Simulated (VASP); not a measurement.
# MoSeS in VASP: single point with PBEsol+D3(BJ)

Aim: the single point of MoSeS with PBEsol+D3(BJ).

Program: VASP 6.6.1. These are calculated values, not measurements. Logs are shortened: lines on timing, memory, paths and dates and some standing lists are left out, and cuts for length are marked.

## (1) The structure

The cell holds a slab with vacuum, 3 atoms: a = 3.176 Å, b = 3.176 Å, c = 24.540 Å, α = 90.00°, β = 90.00°, γ = 120.00°.

The cell was built by a generator and needn't be a form met in nature.

## (2) Single point, PBEsol+D3(BJ)

Input file INCAR:

```
PREC = Accurate
ENCUT = 520
EDIFF = 1E-7
ISMEAR = 0
SIGMA = 0.04
LREAL = F
LASPH = T
NELM = 100
ALGO = Fast
ISIF = 2
LWAVE = F
LCHARG = F
LDIPOL = T
IDIPOL = 3
DIPOL = 0.5 0.5 0.618
GGA = PS
IVDW = 12
NBANDS = 20
```

Input file KPOINTS:

```
Automatic mesh
0
Gamma
  12 12 1
```

Input file POSCAR:

```
MoSeS
1.0
    3.1756095911      0.0000000000      0.0000000000
   -1.5878047956      2.7501585784      0.0000000000
    0.0000000000      0.0000000000     24.5400000000
S Mo Se
1 1 1
Direct
    0.0000000000      0.0000000000      0.5530631225
    0.3333333333      0.6666666667      0.6151782950
    0.0000000000      0.0000000000      0.6846364258
```

Potentials or basis: VASP PAW PBE potentials, release 64 (S, Mo_sv, Se).

On the command line:

```sh
$ cat potpaw_PBE.64/S/POTCAR potpaw_PBE.64/Mo_sv/POTCAR potpaw_PBE.64/Se/POTCAR > POTCAR
$ mpirun -np 1 vasp_std > vasp.out
```

OUTCAR:

```text
PREC = Accurate
   ENCUT = 520
   EDIFF = 1E-7
   ISMEAR = 0
   LREAL = F
   LASPH = T
   NELM = 100
   ISIF = 2
   GGA = PS
   IVDW = 12
 IVDW          = 12

 ion  position               nearest neighbor table
   1  0.000  0.000  0.553-   2 2.38   2 2.38   2 2.38
   2  0.333  0.667  0.615-   1 2.38   1 2.38   1 2.38   3 2.50   3 2.50   3 2.50
   3  0.000  0.000  0.685-   2 2.50   2 2.50   2 2.50

  LATTYP: Found a hexagonal cell.
 ALAT       =     3.1756095911
 C/A-ratio  =     7.7276501711

  Lattice vectors:

 A1 = (   3.1756095911,   0.0000000000,   0.0000000000)
 A2 = (  -1.5878047956,   2.7501585784,   0.0000000000)
 A3 = (   0.0000000000,   0.0000000000,  24.5400000000)

Analysis of symmetry for initial positions (statically):
=====================================================================
 Subroutine PRICEL returns:
 Original cell was already a primitive cell.

 Routine SETGRP: Setting up the symmetry group for a
 hexagonal supercell.

 Subroutine GETGRP returns: Found  6 space group operations
 (whereof  6 operations were pure point group operations)
 out of a pool of 24 trial point group operations.

The static configuration has the point symmetry C_3v.

Analysis of symmetry for dynamics (positions and initial velocities):
=====================================================================
 Subroutine PRICEL returns:
 Original cell was already a primitive cell.

 Routine SETGRP: Setting up the symmetry group for a
 hexagonal supercell.

 Subroutine GETGRP returns: Found  6 space group operations
 (whereof  6 operations were pure point group operations)
 out of a pool of 24 trial point group operations.

The dynamic configuration has the point symmetry C_3v.

 Subroutine INISYM returns: Found  6 space group operations
 (whereof  6 operations are pure point group operations),
 and found     1 'primitive' translations

----------------------------------------------------------------------------------------

                                     Primitive cell

  volume of cell :     214.3184

  direct lattice vectors                    reciprocal lattice vectors
     3.175609591  0.000000000  0.000000000     0.314900170  0.181807698  0.000000000
    -1.587804796  2.750158578  0.000000000     0.000000000  0.363615396  0.000000000
     0.000000000  0.000000000 24.540000000     0.000000000  0.000000000  0.040749796

  length of vectors
     3.175609591  3.175609591 24.540000000     0.363615396  0.363615396  0.040749796

  position of ions in fractional coordinates (direct lattice)
     0.000000000  0.000000000  0.553063122
     0.333333333  0.666666667  0.615178295
     0.000000000  0.000000000  0.684636426

  ion indices of the primitive-cell ions
   primitive index   ion index
                 1           1
                 2           2
                 3           3

----------------------------------------------------------------------------------------

 KPOINTS: Automatic mesh

Automatic generation of k-mesh.
 Grid dimensions read from file:
 generate k-points for:   12   12    1

 Generating k-lattice:

  Cartesian coordinates                     Fractional coordinates (reciprocal lattice)
     0.026241681  0.015150641  0.000000000     0.083333333  0.000000000  0.000000000
     0.000000000  0.030301283  0.000000000     0.000000000  0.083333333  0.000000000
     0.000000000  0.000000000  0.040749796     0.000000000  0.000000000  1.000000000

  Length of vectors
     0.030301283  0.030301283  0.040749796

  Shift w.r.t. Gamma in fractional coordinates (k-lattice)
     0.000000000  0.000000000  0.000000000

 Subroutine IBZKPT returns following result:
 ===========================================

 Found     19 irreducible k-points:

 Following reciprocal coordinates:
            Coordinates               Weight
  0.000000  0.000000  0.000000      1.000000
  0.083333 -0.000000  0.000000      6.000000
  0.166667 -0.000000  0.000000      6.000000
  0.250000 -0.000000  0.000000      6.000000
  0.333333 -0.000000  0.000000      6.000000
  0.416667 -0.000000  0.000000      6.000000
[... 11 lines left out ...]
  0.333333  0.250000  0.000000     12.000000
  0.333333  0.333333  0.000000      2.000000
   k-points           NKPTS =     19   k-points in BZ     NKDIM =     19   number of bands    NBANDS=     20
   number of dos      NEDOS =    301   number of ions     NIONS =      3
   total plane-waves  NPLWV = 110592
   dimension x,y,z NGX =    24 NGY =   24 NGZ =  192
   dimension x,y,z NGXF=    48 NGYF=   48 NGZF=  384
   ions per type =               1   1   1
   NGX,Y,Z   is equivalent  to a cutoff of  12.56, 12.56, 13.01 a.u.
   NGXF,Y,Z  is equivalent  to a cutoff of  25.13, 25.13, 26.01 a.u.
 SYSTEM =  unknown system
   PREC   = accura    normal or accurate (medium, high low for compatibility)
   ISTART =      0    job   : 0-new  1-cont  2-samecut
   ICHARG =      2    charge: 1-file 2-atom 10-const
   ISPIN  =      1    spin polarized calculation?
   LNONCOLLINEAR =      F non collinear calculations
   LSORBIT =      F    spin-orbit coupling
   LASPH  =      T    aspherical Exc in radial PAW
   ENCUT  =  520.0 eV  38.22 Ry    6.18 a.u.   5.90  5.90 45.63*2*pi/ulx,y,z
   NELM   =    100;   NELMIN=  2; NELMDL= -5     # of ELM steps
   EDIFF  = 0.1E-06   stopping-criterion for ELM
   LREAL  =      F    real-space projection
   EDIFFG = 0.1E-05   stopping-criterion for IOM
   NSW    =      0    number of steps for IOM
   IBRION =     -1    ionic relax: 0-MD 1-quasi-New 2-CG
   NFREE  =      0    steps in history (QN), initial steepest desc. (CG)
   ISIF   =      2    stress and relaxation
   ISYM   =      2    0-nonsym 1-usesym 2-fastsym
   POTIM  = 0.5000    time-step for ionic-motion
   TEBEG  =    0.0;   TEEND  =   0.0 temperature during run
   PSTRESS=    0.0 pullay stress
   NELECT =      26.0000    total number of electrons
   NUPDOWN=      -1.0000    fix difference up-down
   EMIN   =  10.00;   EMAX   =-10.00  energy-range for DOS
   EFERMI =   0.00;   METHOD = LEGACY
   ISMEAR =     0;   SIGMA  =   0.04  broadening in eV -4-tet -1-fermi 0-gaus
   EFERMI_NEDOS =   21; number of points for ismear=-14 and -15
   IALGO  =     68    algorithm
   IMIX   =      4    mixing-type and parameters
     AMIX     =   0.40;   BMIX     =  1.00
     AMIX_MAG =   1.60;   BMIX_MAG =  1.00
  volume/ion in A,a.u.               =      71.44       482.10
  Fermi-wavevector in a.u.,A,eV,Ry     =   0.810425  1.531481  8.936152  0.656789
  Thomas-Fermi vector in A             =   1.919598
   LORBIT       =      0    0 simple, 1 ext, 2 COOP (PROOUT), +10 PAW based schemes
   GGA     = PS    functional components
   LHFCALC =     F    Hartree Fock is set to
   AEXX    =    0.0000 exact exchange contribution
   IVDW    =    12    specifies the selected vdW correction
   LEPSILON=     F    determine dielectric tensor
   LRPA    =     F    only Hartree local field effects (RPA)
 non-spin polarized calculation
 RMM-DIIS sequential band-by-band and
 Gauss-broadening in eV      SIGMA  =   0.04
  energy-cutoff  :      520.00
  volume of cell :      214.32
 maximum number of plane-waves:      5820
 NGX is ok and might be reduce to    24
   NGX = 11   NGY = 11   NGZ = 91

 dipolmoment           0.000000      0.000000      0.000019 electrons x Angstroem

 number of electron      26.0000000 magnetization

 dipolmoment           0.000000      0.000000     -0.034543 electrons x Angstroem

 Free energy of the ion-electron system (eV)
  ---------------------------------------------------
  ext. energy  EPLUGINS =         0.00000000
  ---------------------------------------------------
  free energy    TOTEN  =       -22.47390791 eV

  energy without entropy =      -22.47390791  energy(sigma->0) =      -22.47390791

 E-fermi :  -2.2791     XC(G=0):  -3.2489

 val. band max:       -2.4718320655   @ k =   0.3333   0.3333   0.0000
 cond. band min:      -0.7413237128   @ k =   0.1667   0.1667   0.0000
 fundamental gap:      1.7305083527
 Fermi energy:        -2.2790888836

 k-point     1 :       0.0000    0.0000    0.0000
  band No.  band energies     occupation
      1     -63.1044      2.00000
      2     -37.3415      2.00000
      3     -37.0667      2.00000
      4     -37.0667      2.00000
      5     -16.9412      2.00000
      6     -15.5584      2.00000
[... 12 lines left out ...]
     19       3.1838      0.00000
     20       3.7514      0.00000

 k-point     2 :       0.0833   -0.0000    0.0000
  band No.  band energies     occupation
      1     -63.1018      2.00000
      2     -37.3361      2.00000
      3     -37.0934      2.00000
      4     -37.0727      2.00000
      5     -16.8329      2.00000
      6     -15.5046      2.00000
[... 12 lines left out ...]
     19       3.3388      0.00000
     20       4.4277      0.00000

 k-point     3 :       0.1667   -0.0000    0.0000
  band No.  band energies     occupation
      1     -63.0946      2.00000
      2     -37.3212      2.00000
      3     -37.1658      2.00000
      4     -37.0892      2.00000
      5     -16.5227      2.00000
      6     -15.3513      2.00000
[... 12 lines left out ...]
     19       3.7403      0.00000
     20       3.8284      0.00000

 k-point     4 :       0.2500   -0.0000    0.0000
  band No.  band energies     occupation
      1     -63.0847      2.00000
      2     -37.3010      2.00000
      3     -37.2633      2.00000
      4     -37.1116      2.00000
      5     -16.0565      2.00000
      6     -15.1245      2.00000
[... 314 lines left out ...]
 k-point    18 :       0.3333    0.2500    0.0000
  band No.  band energies     occupation
      1     -63.0613      2.00000
      2     -37.3876      2.00000
      3     -37.2687      2.00000
      4     -37.2526      2.00000
      5     -14.6744      2.00000
      6     -14.4213      2.00000
[... 12 lines left out ...]
     19       5.5311      0.00000
     20       6.6295      0.00000

 k-point    19 :       0.3333    0.3333    0.0000
  band No.  band energies     occupation
      1     -63.0599      2.00000
      2     -37.3586      2.00000
      3     -37.3139      2.00000
      4     -37.2499      2.00000
      5     -14.5888      2.00000
      6     -14.3636      2.00000
[... 12 lines left out ...]
     19       4.7214      0.00000
     20       7.0045      0.00000

------------------------ aborting loop because EDIFF is reached ----------------------------------------

 vacuum level on the upper side and lower side of the slab       (xc-potential included)        -0.366         0.338

 Edisp (eV)   -0.81166

 E8    (eV) :    -0.5435

  FORCE on cell =-STRESS in cart. coord.  units (eV):
  Direction    XX          YY          ZZ          XY          YZ          ZX
  --------------------------------------------------------------------------------------
  -------------------------------------------------------------------------------------
  Total       0.12463     0.12463     0.26317    -0.00000    -0.00000     0.00000
  in kB       0.93173     0.93173     1.96741    -0.00000    -0.00000     0.00000
  external pressure =        1.28 kB  Pullay stress =        0.00 kB

 VOLUME and BASIS-vectors are now :
 -----------------------------------------------------------------------------
  energy-cutoff  :      520.00
  volume of cell :      214.32
      direct lattice vectors                 reciprocal lattice vectors
     3.175609591  0.000000000  0.000000000     0.314900170  0.181807698  0.000000000
    -1.587804796  2.750158578  0.000000000     0.000000000  0.363615396  0.000000000
     0.000000000  0.000000000 24.540000000     0.000000000  0.000000000  0.040749796

 POSITION                                       TOTAL-FORCE (eV/Angst)
 -----------------------------------------------------------------------------------
      0.00000      0.00000     13.57217        -0.000000      0.000000     -0.122744
     -0.00000      1.83344     15.09648         0.000000     -0.000000      0.067076
      0.00000      0.00000     16.80098        -0.000000      0.000000      0.055668
 -----------------------------------------------------------------------------------
    total drift:                                0.000000     -0.000000      0.000217

  FREE ENERGIE OF THE ION-ELECTRON SYSTEM (eV)
  ---------------------------------------------------
  free  energy   TOTEN  =       -23.2855689686 eV

  energy  without entropy=      -23.2855689686  energy(sigma->0) =      -23.28556897

 vacuum level on the upper side and lower side of the slab         2.771         3.486
```

Wall time 1.8 min (1 thread of Intel Xeon Platinum 8488C (Sapphire Rapids), shared host); peak memory 0.38 GiB.

What came out:

| Property | Result |
| --- | --- |
| Free energy | -23.2856 eV |
| Largest force | 0.123 eV/Å |
| Band gap on the k mesh | 1.73 eV, indirect (least direct gap 1.80 eV) |
| Dispersion energy per atom | -0.271 eV |

Forces on the atoms (eV/Å):
```
S    0.000  0.000 -0.123
Mo   0.000  0.000  0.067
Se   0.000  0.000  0.056
```

Caveat: the PAW data sets were made with another functional, which shifts forces and pressure a little.
